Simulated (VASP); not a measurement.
Computed with PBE GGA, VASP's PBE PAW potentials (set 64) (plane waves; VASP).

VASP input:

INCAR:
```
! general
SYSTEM   =  TiSe2
PREC     =  Accurate
ENCUT    =  480
LREAL    =  .FALSE.
LASPH    =  .TRUE.

! electronic loop
EDIFF    =  1E-6
NELM     =  100
ALGO     =  Normal
LMAXMIX  =  4

! smearing
ISMEAR   =  1
SIGMA    =  0.1

! functional
GGA      =  PE

! ions
IBRION   =  2
NSW      =  60
ISIF     =  3
EDIFFG   =  -0.02

! output
LWAVE    =  .FALSE.
LCHARG   =  .FALSE.
```

File POSCAR:
```
TiSe2
1
    3.5417477219     0.0000000000    -0.0000000000
   -1.7708738610     3.0672435716     0.0000000000
    0.0000000000    -0.0000000000     6.4473034552
Ti Se
1 2
Direct
  0.0000000000   0.0000000000   1.0000000000
  0.3333330000   0.6666670000   0.2402141834
  0.6666670000   0.3333330000   0.7597858166
```

### KPOINTS
```
Automatic mesh
0
Gamma
9 9 5
0 0 0
```

POTCAR, in this order: Ti_sv Se (PBE.64 set). Program: vasp_std.

The resulting files:

### OSZICAR
```
...
DAV:   5    -0.182075774088E+02   -0.28660E-05   -0.18502E-05  1976   0.346E-02    0.103E-02
DAV:   6    -0.182075791274E+02   -0.17186E-05   -0.84629E-06  2320   0.146E-02    0.451E-03
DAV:   7    -0.182075790891E+02    0.38351E-07   -0.49314E-07   824   0.674E-03
   6 F= -.18207579E+02 E0= -.18207625E+02  d E =-.339778E-03
       N       E                     dE             d eps       ncg     rms          rms(c)
DAV:   1    -0.182102111080E+02   -0.26320E-02   -0.13902E-01  1704   0.338E+00    0.405E-01
DAV:   2    -0.182103697378E+02   -0.15863E-03   -0.60679E-02  1960   0.192E+00    0.339E-01
DAV:   3    -0.182080369180E+02    0.23328E-02   -0.22291E-02  2112   0.992E-01    0.993E-02
DAV:   4    -0.182078510014E+02    0.18592E-03   -0.13130E-03  2144   0.290E-01    0.384E-02
DAV:   5    -0.182078634965E+02   -0.12495E-04   -0.72811E-05  1968   0.669E-02    0.203E-02
DAV:   6    -0.182078707736E+02   -0.72772E-05   -0.33098E-05  2632   0.292E-02    0.891E-03
DAV:   7    -0.182078711093E+02   -0.33564E-06   -0.18482E-06  1440   0.127E-02
   7 F= -.18207871E+02 E0= -.18207901E+02  d E =-.631798E-03
       N       E                     dE             d eps       ncg     rms          rms(c)
DAV:   1    -0.182174164774E+02   -0.95457E-02   -0.55452E-01  1704   0.676E+00    0.813E-01
DAV:   2    -0.182182048909E+02   -0.78841E-03   -0.24562E-01  1960   0.388E+00    0.677E-01
DAV:   3    -0.182087070726E+02    0.94978E-02   -0.87287E-02  2104   0.198E+00    0.194E-01
DAV:   4    -0.182079908083E+02    0.71626E-03   -0.48041E-03  2072   0.553E-01    0.746E-02
DAV:   5    -0.182080440576E+02   -0.53249E-04   -0.28766E-04  1992   0.126E-01    0.413E-02
DAV:   6    -0.182080736350E+02   -0.29577E-04   -0.13489E-04  2624   0.615E-02    0.171E-02
DAV:   7    -0.182080763075E+02   -0.26726E-05   -0.82394E-06  1728   0.253E-02    0.481E-03
DAV:   8    -0.182080760609E+02    0.24663E-06   -0.16892E-06   872   0.789E-03
   8 F= -.18208076E+02 E0= -.18208078E+02  d E =-.836749E-03
       N       E                     dE             d eps       ncg     rms          rms(c)
DAV:   1    -0.182089808838E+02   -0.90458E-03   -0.31045E-02  1624   0.185E+00    0.230E-01
DAV:   2    -0.182090064520E+02   -0.25568E-04   -0.19598E-02  1992   0.111E+00    0.192E-01
DAV:   3    -0.182082257531E+02    0.78070E-03   -0.73609E-03  2136   0.560E-01    0.572E-02
DAV:   4    -0.182081643173E+02    0.61436E-04   -0.47822E-04  2184   0.177E-01    0.222E-02
DAV:   5    -0.182081680284E+02   -0.37111E-05   -0.25170E-05  1888   0.451E-02    0.118E-02
DAV:   6    -0.182081703588E+02   -0.23304E-05   -0.10270E-05  2648   0.184E-02    0.413E-03
DAV:   7    -0.182081703762E+02   -0.17445E-07   -0.60707E-07   928   0.637E-03
   9 F= -.18208170E+02 E0= -.18208170E+02  d E =-.943153E-04
       N       E                     dE             d eps       ncg     rms          rms(c)
DAV:   1    -0.182157043135E+02   -0.75340E-02   -0.27897E-01  1624   0.553E+00    0.694E-01
DAV:   2    -0.182161552260E+02   -0.45091E-03   -0.18107E-01  2008   0.338E+00    0.581E-01
DAV:   3    -0.182088679537E+02    0.72873E-02   -0.66064E-02  2136   0.168E+00    0.168E-01
DAV:   4    -0.182083299198E+02    0.53803E-03   -0.39594E-03  2160   0.508E-01    0.633E-02
DAV:   5    -0.182083702236E+02   -0.40304E-04   -0.21901E-04  1928   0.124E-01    0.354E-02
DAV:   6    -0.182083939908E+02   -0.23767E-04   -0.96789E-05  2840   0.581E-02    0.123E-02
DAV:   7    -0.182083957544E+02   -0.17635E-05   -0.47328E-06  1672   0.174E-02    0.325E-03
DAV:   8    -0.182083956888E+02    0.65526E-07   -0.85038E-07   824   0.562E-03
  10 F= -.18208396E+02 E0= -.18208388E+02  d E =-.319628E-03
       N       E                     dE             d eps       ncg     rms          rms(c)
DAV:   1    -0.182377189682E+02   -0.29323E-01   -0.11084E+00  1624   0.110E+01    0.140E+00
DAV:   2    -0.182407599745E+02   -0.30410E-02   -0.74983E-01  2000   0.686E+00    0.117E+00
DAV:   3    -0.182103166748E+02    0.30443E-01   -0.25878E-01  2120   0.336E+00    0.320E-01
DAV:   4    -0.182083157316E+02    0.20009E-02   -0.13836E-02  2144   0.933E-01    0.117E-01
DAV:   5    -0.182084825425E+02   -0.16681E-03   -0.88568E-04  1944   0.218E-01    0.726E-02
DAV:   6    -0.182085750418E+02   -0.92499E-04   -0.45481E-04  2736   0.135E-01    0.233E-02
DAV:   7    -0.182085854616E+02   -0.10420E-04   -0.31072E-05  1776   0.416E-02    0.832E-03
DAV:   8    -0.182085848759E+02    0.58573E-06   -0.90555E-06  2344   0.163E-02
  11 F= -.18208585E+02 E0= -.18208562E+02  d E =-.508815E-03
       N       E                     dE             d eps       ncg     rms          rms(c)
DAV:   1    -0.183241146213E+02   -0.11553E+00   -0.43752E+00  1624   0.218E+01    0.283E+00
DAV:   2    -0.183472879366E+02   -0.23173E-01   -0.32195E+00  2056   0.142E+01    0.241E+00
DAV:   3    -0.182146253687E+02    0.13266E+00   -0.10169E+00  2136   0.674E+00    0.599E-01
DAV:   4    -0.182072865909E+02    0.73388E-02   -0.44022E-02  2096   0.161E+00    0.207E-01
DAV:   5    -0.182078754804E+02   -0.58889E-03   -0.43919E-03  1976   0.400E-01    0.152E-01
DAV:   6    -0.182082232861E+02   -0.34781E-03   -0.22298E-03  2520   0.324E-01    0.427E-02
DAV:   7    -0.182082703748E+02   -0.47089E-04   -0.31818E-04  2032   0.127E-01    0.236E-02
DAV:   8    -0.182082637611E+02    0.66138E-05   -0.82922E-05  2392   0.589E-02    0.562E-03
DAV:   9    -0.182082639354E+02   -0.17431E-06   -0.28823E-06  1616   0.147E-02
  12 F= -.18208264E+02 E0= -.18208209E+02  d E =-.187874E-03
       N       E                     dE             d eps       ncg     rms          rms(c)
DAV:   1    -0.182675135443E+02   -0.59250E-01   -0.23022E+00  1624   0.158E+01    0.191E+00
DAV:   2    -0.182610738365E+02    0.64397E-02   -0.12516E+00  1968   0.891E+00    0.158E+00
DAV:   3    -0.182135817949E+02    0.47492E-01   -0.54415E-01  2120   0.474E+00    0.551E-01
DAV:   4    -0.182080426756E+02    0.55391E-02   -0.50031E-02  2256   0.181E+00    0.225E-01
DAV:   5    -0.182083246477E+02   -0.28197E-03   -0.30670E-03  1848   0.524E-01    0.948E-02
DAV:   6    -0.182085768855E+02   -0.25224E-03   -0.81035E-04  2912   0.165E-01    0.498E-02
DAV:   7    -0.182085803099E+02   -0.34245E-05   -0.13406E-04  2008   0.958E-02    0.809E-03
DAV:   8    -0.182085815811E+02   -0.12712E-05   -0.67577E-06  1768   0.228E-02    0.426E-03
DAV:   9    -0.182085814607E+02    0.12044E-06   -0.45387E-07   840   0.557E-03
  13 F= -.18208581E+02 E0= -.18208549E+02  d E =-.505400E-03
       N       E                     dE             d eps       ncg     rms          rms(c)
DAV:   1    -0.182093478702E+02   -0.76629E-03   -0.29339E-02  1624   0.179E+00    0.222E-01
DAV:   2    -0.182093517932E+02   -0.39230E-05   -0.17913E-02  1984   0.106E+00    0.185E-01
DAV:   3    -0.182086395781E+02    0.71222E-03   -0.69855E-03  2136   0.543E-01    0.572E-02
DAV:   4    -0.182085778958E+02    0.61682E-04   -0.48994E-04  2232   0.179E-01    0.223E-02
DAV:   5    -0.182085829210E+02   -0.50252E-05   -0.25673E-05  1888   0.469E-02    0.111E-02
DAV:   6    -0.182085864924E+02   -0.35714E-05   -0.94086E-06  2632   0.171E-02    0.418E-03
DAV:   7    -0.182085868541E+02   -0.36173E-06   -0.76290E-07   960   0.722E-03
  14 F= -.18208587E+02 E0= -.18208557E+02  d E =-.510793E-03
       N       E                     dE             d eps       ncg     rms          rms(c)
DAV:   1    -0.182087903775E+02   -0.20389E-03   -0.53627E-03  1728   0.934E-01    0.777E-02
DAV:   2    -0.182087067884E+02    0.83589E-04   -0.36628E-04  1704   0.206E-01    0.379E-02
DAV:   3    -0.182086798309E+02    0.26957E-04   -0.19558E-04  1984   0.745E-02    0.208E-02
DAV:   4    -0.182086740968E+02    0.57341E-05   -0.88394E-05  2368   0.692E-02    0.120E-02
DAV:   5    -0.182086741572E+02   -0.60405E-07   -0.38130E-06  1728   0.192E-02
  15 F= -.18208674E+02 E0= -.18208654E+02  d E =-.873031E-04
```

### OUTCAR
```
------------------------ aborting loop because EDIFF is reached ----------------------------------------
  FORCE on cell =-STRESS in cart. coord.  units (eV):
  Direction    XX          YY          ZZ          XY          YZ          ZX
  --------------------------------------------------------------------------------------
  Total       -0.0427734     -0.0427734      0.0491944      0.0000000     -0.0000000      0.0000000
  in kB       -0.9465879     -0.9465879      1.0886875      0.0000000     -0.0000000      0.0000000
  external PRESSURE =      -0.2681628 kB  Pullay stress =       0.0000000 kB
  volume of cell :       72.40
      direct lattice vectors                 reciprocal lattice vectors
     3.546475559 -0.000000000 -0.000000000     0.281970081  0.162795498  0.000000000
    -1.773237780  3.071337999  0.000000000     0.000000000  0.325590997 -0.000000000
    -0.000000000  0.000000000  6.646585698     0.000000000  0.000000000  0.150453187
  FREE ENERGIE OF THE ION-ELECTRON SYSTEM (eV)
  ---------------------------------------------------
  free  energy   TOTEN  =       -18.2086741572 eV

  energy  without entropy=      -18.2086123025  energy(sigma->0) =      -18.20865354

 reached required accuracy - stopping structural energy minimisation
```
(Selected blocks of OUTCAR.)

### CONTCAR
```
TiSe2
   1.00000000000000
     3.5464755590994899   -0.0000000000000754   -0.0000000000000001
    -1.7732377795998773    3.0713379989985006    0.0000000000000000
    -0.0000000000000002    0.0000000000000001    6.6465856979921440
  Ti              Se
     1     2
Direct
     0.0000000000000000    0.0000000000000000    0.0000000000000000
     0.3333330000000032    0.6666669999999968    0.2324152887984810
     0.6666669999999968    0.3333330000000032    0.7675847112015191
```

### OUTCAR
```
 val. band max:        3.6886597434   @ k =   0.4444  -0.0000   0.4000

 cond. band min:       3.7205265494   @ k =   0.0000   0.4444   0.2000


 Fermi energy:         3.6940295532

 k-point     1 :       0.0000    0.0000    0.0000
  band No.  band energies     occupation
      1     -53.9510      2.00000
      2     -30.1726      2.00000
      3     -30.1580      2.00000
      4     -30.1580      2.00000
      5      -9.9486      2.00000
      6      -8.8812      2.00000
      7      -1.1256      2.00000
      8       1.5139      2.00000
      9       1.5140      2.00000
     10       3.2090      2.00000
     11       4.1657     -0.00000
     12       4.1657     -0.00000
     13       4.1923     -0.00000
     14       4.1923     -0.00000
     15       4.3657     -0.00000
     16       7.1258      0.00000

 k-point     2 :       0.1111    0.0000    0.0000
  band No.  band energies     occupation
      1     -53.9502      2.00000
      2     -30.1706      2.00000
      3     -30.1678      2.00000
      4     -30.1603      2.00000
      5      -9.8214      2.00000
      6      -8.8280      2.00000
      7      -0.9585      2.00000
      8       1.1458      2.00000
      9       1.5479      2.00000
     10       2.9494      2.00000
     11       3.3507      2.00001
     12       3.4840      2.01142
     13       4.2315     -0.00000
     14       4.7534     -0.00000
     15       4.7907     -0.00000
     16       6.6597      0.00000

 k-point     3 :       0.2222   -0.0000    0.0000
  band No.  band energies     occupation
      1     -53.9482      2.00000
      2     -30.1926      2.00000
      3     -30.1659      2.00000
      4     -30.1652      2.00000
      5      -9.4715      2.00000
      6      -8.6891      2.00000
      7      -0.4947      2.00000
      8       0.4922      2.00000
      9       1.3445      2.00000
     10       1.5976      2.00000
     11       2.9225      2.00000
     12       3.0986      2.00000
     13       4.0568     -0.00000
...
```

Energy and stress use the plane-wave basis of the starting cell. Without a dispersion term in the relaxation, distances and binding between the weakly bound layers, chains or molecules are unreliable, and so is what depends on them.

The compound is TiSe2 in the 1T layered structure. This run relaxes it. Symmetry was kept, so distortions that lower it aren't found. The start is the result of an earlier pass.
